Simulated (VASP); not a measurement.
# ScB2 (P-3m1) in VASP: further runs

Runs on ScB2. Level: r2SCAN. Tasks: relaxation of cell and atoms.

All numbers are computed with VASP 6.6.1; they aren't measurements. Logs are shortened: lines on timing, memory, paths and dates and some standing lists are left out, and cuts for length are marked.

## (1) The cell of the first run

It takes space group P-3m1 (No. 164, trigonal). Conventional cell: a = 2.980 Å, b = 2.980 Å, c = 4.768 Å, α = 90.00°, β = 90.00°, γ = 120.00°. Sc (site symmetry -3m) has 6 B at 2.09 Å within 2.8 Å. B (site symmetry 3m) has 3 Sc at 2.09 Å within 2.8 Å.

## (2) Relaxation of cell and atoms, r2SCAN, target pressure 20 GPa, at which the enthalpy is minimised

Input file POSCAR:

```
ScB2
1.0
    2.9800000000      0.0000000000      0.0000000000
   -1.4900000000      2.5807557033      0.0000000000
    0.0000000000      0.0000000000      4.7680000000
Sc B
1 2
Direct
    0.0000000000      0.0000000000      0.0000000000
    0.3333333333      0.6666666667      0.2500000000
    0.6666666667      0.3333333333      0.7500000000
```

Input file INCAR.step1:

```
SYSTEM = ScB2
PREC = Accurate
ENCUT = 600
ISMEAR = -1
SIGMA = 0.1
LREAL = .FALSE.
LASPH = .TRUE.
NELM = 60
GGA = PE
ALGO = Normal
EDIFF = 1E-4
LWAVE = .TRUE.
LCHARG = .FALSE.
```

Input file INCAR.step2:

```
SYSTEM = ScB2
PREC = Accurate
ENCUT = 600
EDIFF = 1E-7
ISMEAR = -1
SIGMA = 0.1
LREAL = .FALSE.
LASPH = .TRUE.
NELM = 60
ALGO = Normal
ISIF = 3
LWAVE = .FALSE.
LCHARG = .FALSE.
METAGGA = R2SCAN
LMIXTAU = .TRUE.
IBRION = 2
NSW = 60
EDIFFG = -0.02
PSTRESS = 200.0
ISTART = 1
```

Input file KPOINTS:

```
Automatic mesh
0
G
  10 10 6
  0 0 0
```

Potentials or basis: VASP PAW PBE potentials, release 64 (Sc_sv, B).

On the command line:

```bash
cat potpaw_PBE.64/Sc_sv/POTCAR potpaw_PBE.64/B/POTCAR > POTCAR
cp INCAR.step1 INCAR
mpirun -np 1 vasp_std > vasp.out
cp INCAR.step2 INCAR
mpirun -np 1 vasp_std > vasp.out
```

OUTCAR:

```text
SYSTEM = ScB2
   PREC = Accurate
   ENCUT = 600
   EDIFF = 1E-7
   ISMEAR = -1
   LREAL = .FALSE.
   LASPH = .TRUE.
   NELM = 60
   ISIF = 3
   METAGGA = R2SCAN
   IBRION = 2
   NSW = 60
   EDIFFG = -0.02
   PSTRESS = 200.0
   ISTART = 1

 ion  position               nearest neighbor table
   1  0.000  0.000  0.000-   2 2.09   3 2.09   3 2.09   2 2.09   3 2.09   2 2.09
   2  0.333  0.667  0.250-   1 2.09   1 2.09   1 2.09
   3  0.667  0.333  0.750-   1 2.09   1 2.09   1 2.09

  LATTYP: Found a hexagonal cell.
 ALAT       =     2.9800000000
 C/A-ratio  =     1.6000000000

  Lattice vectors:

 A1 = (   2.9800000000,   0.0000000000,   0.0000000000)
 A2 = (  -1.4900000000,   2.5807557033,   0.0000000000)
 A3 = (   0.0000000000,   0.0000000000,   4.7680000000)

Analysis of symmetry for initial positions (statically):
=====================================================================
 Subroutine PRICEL returns:
 Original cell was already a primitive cell.

 Routine SETGRP: Setting up the symmetry group for a
 hexagonal supercell.

 Subroutine GETGRP returns: Found 12 space group operations
 (whereof 12 operations were pure point group operations)
 out of a pool of 24 trial point group operations.

The static configuration has the point symmetry D_3d.

Analysis of symmetry for dynamics (positions and initial velocities):
=====================================================================
 Subroutine PRICEL returns:
 Original cell was already a primitive cell.

 Routine SETGRP: Setting up the symmetry group for a
 hexagonal supercell.

 Subroutine GETGRP returns: Found 12 space group operations
 (whereof 12 operations were pure point group operations)
 out of a pool of 24 trial point group operations.

The dynamic configuration has the point symmetry D_3d.

 Subroutine INISYM returns: Found 12 space group operations
 (whereof 12 operations are pure point group operations),
 and found     1 'primitive' translations

----------------------------------------------------------------------------------------

                                     Primitive cell

  volume of cell :      36.6690

  direct lattice vectors                    reciprocal lattice vectors
     2.980000000  0.000000000  0.000000000     0.335570470  0.193741701  0.000000000
    -1.490000000  2.580755703  0.000000000     0.000000000  0.387483402  0.000000000
     0.000000000  0.000000000  4.768000000     0.000000000  0.000000000  0.209731544

  length of vectors
     2.980000000  2.980000000  4.768000000     0.387483402  0.387483402  0.209731544

  position of ions in fractional coordinates (direct lattice)
     0.000000000  0.000000000  0.000000000
     0.333333333  0.666666667  0.250000000
     0.666666667  0.333333333  0.750000000

  ion indices of the primitive-cell ions
   primitive index   ion index
                 1           1
                 2           2
                 3           3

----------------------------------------------------------------------------------------

 KPOINTS: Automatic mesh

Automatic generation of k-mesh.
 Grid dimensions read from file:
 generate k-points for:   10   10    6

 Generating k-lattice:

  Cartesian coordinates                     Fractional coordinates (reciprocal lattice)
     0.033557047  0.019374170  0.000000000     0.100000000  0.000000000  0.000000000
     0.000000000  0.038748340  0.000000000     0.000000000  0.100000000  0.000000000
     0.000000000  0.000000000  0.034955257     0.000000000  0.000000000  0.166666667

  Length of vectors
     0.038748340  0.038748340  0.034955257

  Shift w.r.t. Gamma in fractional coordinates (k-lattice)
     0.000000000  0.000000000  0.000000000

 Subroutine IBZKPT returns following result:
 ===========================================

 Found     72 irreducible k-points:

 Following reciprocal coordinates:
            Coordinates               Weight
  0.000000  0.000000  0.000000      1.000000
  0.100000  0.000000  0.000000      6.000000
  0.200000  0.000000  0.000000      6.000000
  0.300000  0.000000  0.000000      6.000000
  0.400000  0.000000  0.000000      6.000000
  0.500000  0.000000  0.000000      3.000000
[... 16 lines left out ...]
  0.000000  0.400000  0.166667      6.000000
  0.500000  0.000000  0.166667      6.000000
 [... further k-points ...]
   k-points           NKPTS =     72   k-points in BZ     NKDIM =     72   number of bands    NBANDS=     12
   number of dos      NEDOS =    301   number of ions     NIONS =      3
   total plane-waves  NPLWV =  23040
   dimension x,y,z NGX =    24 NGY =   24 NGZ =   40
   dimension x,y,z NGXF=    48 NGYF=   48 NGZF=   80
   ions per type =               1   2
   NGX,Y,Z   is equivalent  to a cutoff of  13.39, 13.39, 13.95 a.u.
   NGXF,Y,Z  is equivalent  to a cutoff of  26.78, 26.78, 27.89 a.u.
 SYSTEM =  ScB2
   PREC   = accura    normal or accurate (medium, high low for compatibility)
   ISTART =      1    job   : 0-new  1-cont  2-samecut
   ICHARG =      0    charge: 1-file 2-atom 10-const
   ISPIN  =      1    spin polarized calculation?
   LNONCOLLINEAR =      F non collinear calculations
   LSORBIT =      F    spin-orbit coupling
   LASPH  =      T    aspherical Exc in radial PAW
   ENCUT  =  600.0 eV  44.10 Ry    6.64 a.u.   5.95  5.95  9.52*2*pi/ulx,y,z
   NELM   =     60;   NELMIN=  2; NELMDL=  0     # of ELM steps
   EDIFF  = 0.1E-06   stopping-criterion for ELM
   LREAL  =      F    real-space projection
   EDIFFG = -.2E-01   stopping-criterion for IOM
   NSW    =     60    number of steps for IOM
   IBRION =      2    ionic relax: 0-MD 1-quasi-New 2-CG
   NFREE  =      1    steps in history (QN), initial steepest desc. (CG)
   ISIF   =      3    stress and relaxation
   ISYM   =      2    0-nonsym 1-usesym 2-fastsym
   POTIM  = 0.5000    time-step for ionic-motion
   TEBEG  =    0.0;   TEEND  =   0.0 temperature during run
   PSTRESS=  200.0 pullay stress
   NELECT =      17.0000    total number of electrons
   NUPDOWN=      -1.0000    fix difference up-down
   EMIN   =  10.00;   EMAX   =-10.00  energy-range for DOS
   EFERMI =   0.00;   METHOD = LEGACY
   ISMEAR =    -1;   SIGMA  =   0.10  broadening in eV -4-tet -1-fermi 0-gaus
   EFERMI_NEDOS =   21; number of points for ismear=-14 and -15
   IALGO  =     38    algorithm
   IMIX   =      4    mixing-type and parameters
     AMIX     =   0.40;   BMIX     =  1.00
     AMIX_MAG =   1.60;   BMIX_MAG =  1.00
  volume/ion in A,a.u.               =      12.22        82.48
  Fermi-wavevector in a.u.,A,eV,Ry     =   1.267043  2.394364 21.842764  1.605398
  Thomas-Fermi vector in A             =   2.400212
   LORBIT       =      0    0 simple, 1 ext, 2 COOP (PROOUT), +10 PAW based schemes
   METAGGA = R2SCAN    functional components
   LHFCALC =     F    Hartree Fock is set to
   AEXX    =    0.0000 exact exchange contribution
   IVDW    =     0    specifies the selected vdW correction
   LEPSILON=     F    determine dielectric tensor
   LRPA    =     F    only Hartree local field effects (RPA)
 conjugate gradient relaxation of ions
 non-spin polarized calculation
  energy-cutoff  :      600.00
  volume of cell :       36.67
 maximum number of plane-waves:      1246
   NGX = 11   NGY = 11   NGZ = 19

--------------------------------------- Ionic step        1  -------------------------------------------

 number of electron      17.0000004 magnetization

 Free energy of the ion-electron system (eV)
  ---------------------------------------------------
  ext. energy  EPLUGINS =         0.00000000
  ---------------------------------------------------
  free energy    TOTEN  =       -18.33207777 eV

  energy without entropy =      -18.24410131  energy(sigma->0) =      -18.28808954

------------------------ aborting loop because EDIFF is reached ----------------------------------------

  FORCE on cell =-STRESS in cart. coord.  units (eV):
  Direction    XX          YY          ZZ          XY          YZ          ZX
  --------------------------------------------------------------------------------------
  -------------------------------------------------------------------------------------
  Total       11.9409919     11.9409919      6.4214450      0.0000000     -0.0000000      0.0000000
  in kB      521.7369321    521.7369321    280.5717515      0.0000000     -0.0000000      0.0000000
  external PRESSURE =     241.3485386 kB  Pullay stress =     200.0000000 kB
[... 96 lines left out ...]
  FREE ENERGIE OF THE ION-ELECTRON SYSTEM (eV)
  ---------------------------------------------------
  free  energy   TOTEN  =       -21.2761646665 eV

  energy  without entropy=      -21.2016292106  energy(sigma->0) =      -21.23889694

  enthalpy is  TOTEN    =       -15.5194261545 eV   P V=        5.7567385120

[... ionic steps 4 to 19 ...]

--------------------------------------- Ionic step       20  -------------------------------------------

 number of electron      16.9999999 magnetization

------------------------ aborting loop because EDIFF is reached ----------------------------------------

  FORCE on cell =-STRESS in cart. coord.  units (eV):
  Direction    XX          YY          ZZ          XY          YZ          ZX
  --------------------------------------------------------------------------------------
  -------------------------------------------------------------------------------------
  Total        3.4183197      3.4183197      3.3241875     -0.0000000     -0.0000000      0.0000000
  in kB      196.7213103    196.7213103    191.3040843     -0.0000000     -0.0000000      0.0000000
  external PRESSURE =      -5.0844317 kB  Pullay stress =     200.0000000 kB
[... 63 lines left out ...]
  enthalpy is  TOTEN    =       -25.1498914092 eV   P V=        3.4632036478

--------------------------------------- Ionic step       22  -------------------------------------------

 number of electron      16.9999999 magnetization

 Free energy of the ion-electron system (eV)
  ---------------------------------------------------
  ext. energy  EPLUGINS =         0.00000000
  ---------------------------------------------------
  free energy    TOTEN  =       -28.61733246 eV

  energy without entropy =      -28.59106802  energy(sigma->0) =      -28.60420024

 E-fermi :   6.7054     XC(G=0): -13.1115

 val. band max:        6.6878506182   @ k =   0.3000   0.0000   0.3333
 cond. band min:       6.7169888451   @ k =   0.3000   0.0000   0.0000
 fundamental gap:      0.0291382268
 Fermi energy:         6.7053945325

 k-point     1 :       0.0000    0.0000    0.0000
  band No.  band energies     occupation
      1     -43.3547      2.00000
      2     -21.1482      2.00000
      3     -20.7593      2.00000
      4     -20.7593      2.00000
      5      -6.1291      2.00000
      6       4.9385      2.00000
      7       5.6897      1.99992
      8       5.6897      1.99992
      9       6.3654      1.93541
     10      11.4017      0.00000
     11      11.4017      0.00000
     12      12.3180      0.00000
[... 331 lines left out ...]
 k-point    24 :       0.5000    0.0000    0.1667
  band No.  band energies     occupation
      1     -43.2506      2.00000
      2     -21.4348      2.00000
      3     -21.0661      2.00000
      4     -20.9036      2.00000
      5      -1.9458      2.00000
      6      -1.3446      2.00000
      7       4.2057      2.00000
      8       4.5906      2.00000
      9       5.9862      1.99850
     10      10.2173      0.00000
     11      11.3140      0.00000
     12      12.5303      0.00000

 [... further k-points ...]

------------------------ aborting loop because EDIFF is reached ----------------------------------------

  FORCE on cell =-STRESS in cart. coord.  units (eV):
  Direction    XX          YY          ZZ          XY          YZ          ZX
  --------------------------------------------------------------------------------------
  -------------------------------------------------------------------------------------
  Total        3.4868318      3.4868318      3.4682497      0.0000000     -0.0000000      0.0000000
  in kB      201.1208816    201.1208816    200.0490619      0.0000000     -0.0000000      0.0000000
  external PRESSURE =       0.7636084 kB  Pullay stress =     200.0000000 kB
[... 18 lines left out ...]
  FREE ENERGIE OF THE ION-ELECTRON SYSTEM (eV)
  ---------------------------------------------------
  free  energy   TOTEN  =       -28.6173324636 eV

  energy  without entropy=      -28.5910680158  energy(sigma->0) =      -28.60420024

  enthalpy is  TOTEN    =       -25.1499333514 eV   P V=        3.4673991123

 reached required accuracy - stopping structural energy minimisation
```

Run time: 52 min. Hardware: 1 thread of Intel Xeon 8259CL, shared host; peak memory 0.23 GiB.

Results:

* Free energy: -28.6173 eV
* Relaxed volume: 9.26 Å³/atom
* Relaxed cell: a = 3.061 Å, b = 3.061 Å, c = 3.422 Å, α = 90.00°, β = 90.00°, γ = 120.00°
* Space group after relaxing (to 0.1 Å): P6/mmm (No. 191)
* Energy change on relaxing (the run minimises the enthalpy): -3428.4 meV/atom
* Ionic steps: 22
* Pressure after relaxing: 20.1 GPa
* Largest force after relaxing: 0.016 eV/Å
* Band gap on the k mesh: zero (an odd number of electrons rules out a gap without spin polarisation)

Forces on the atoms (eV/Å):
```
Sc   0.000  0.000  0.000
B    0.000  0.000  0.016
B    0.000  0.000 -0.016
```

Stress tensor (GPa, compression positive):
```
20.11  0.00  0.00
 0.00 20.11  0.00
 0.00  0.00 20.00
```

Step by step:
| step | energy change (eV) | largest force (eV/Å) | pressure (GPa) | volume (Å³) |
| --- | --- | --- | --- | --- |
| 1 | 0.0000 | 4.9482 | 44.13 | 36.67 |
| 2 | -3.0768 | 3.0249 | -8.49 | 47.23 |
| 3 | -2.9441 | 3.1667 | -5.39 | 46.12 |
| 4 | -4.9782 | 3.8908 | -14.59 | 43.86 |
| 5 | -8.6539 | 2.5860 | -25.74 | 38.50 |
| 6 | -2.8976 | 3.4408 | 60.54 | 24.38 |
| 7 | -7.8055 | 2.9947 | -11.40 | 33.80 |
| 8 | -7.2161 | 0.7153 | 4.58 | 29.33 |
| 9 | -7.6582 | 1.5627 | -4.61 | 30.92 |
| 10 | -7.6438 | 1.4470 | 72.03 | 23.51 |
| 11 | -8.1856 | 0.1834 | 38.68 | 25.55 |
| 12 | -9.5776 | 1.7451 | 33.89 | 26.41 |
| 13 | -9.3009 | 3.3475 | 37.12 | 26.63 |
| 14 | -9.7091 | 2.6127 | 34.11 | 26.59 |
| 15 | -10.3978 | 0.4981 | 3.46 | 29.90 |
| 16 | -10.3276 | 1.0031 | 10.38 | 28.94 |
| 17 | -10.2346 | 0.0886 | 23.63 | 27.45 |
| 18 | -10.2672 | 0.0954 | 21.32 | 27.69 |
| 19 | -10.2961 | 0.0457 | 19.18 | 27.87 |
| 20 | -10.2930 | 0.0247 | 19.49 | 27.84 |
| 21 | -10.2810 | 0.0119 | 20.38 | 27.74 |
| 22 | -10.2853 | 0.0164 | 20.08 | 27.78 |

Final structure:
```
CELL_PARAMETERS angstrom
3.06147 0.00000 0.00000
-1.53073 2.65131 0.00000
0.00000 0.00000 3.42211
ATOMIC_POSITIONS crystal
Sc 0.00000 0.00000 0.00000
B 0.33333 0.66667 0.49972
B 0.66667 0.33333 0.50028
```

Levels at points of the mesh, in eV from the Fermi level:
| k point | band 6 | band 7 | band 8 | band 9 | band 10 | band 11 |
| --- | --- | --- | --- | --- | --- | --- |
| (0.00, 0.00, 0.00) | -1.77 | -1.02 | -1.02 | -0.34 | 4.70 | 4.70 |
| (0.50, 0.00, 0.00) | -8.38 | -2.26 | -2.14 | -0.46 | 3.88 | 4.02 |
| (0.00, 0.00, 0.50) | -6.39 | 0.51 | 0.51 | 2.22 | 2.22 | 2.80 |
| (0.50, 0.00, 0.50) | -6.74 | -3.33 | -2.39 | -1.74 | 5.07 | 5.97 |

Caveat: the cell is relaxed towards a set pressure, so the run minimises the enthalpy, not the energy; the volume moved by over 15 % at a fixed basis, so the end points are rough; the PAW data sets were made with another functional, which shifts forces and pressure a little.

(Part 1 of 2 ends here.)

The gap in the log of VASP goes by the Fermi energy; the results here count the filled bands.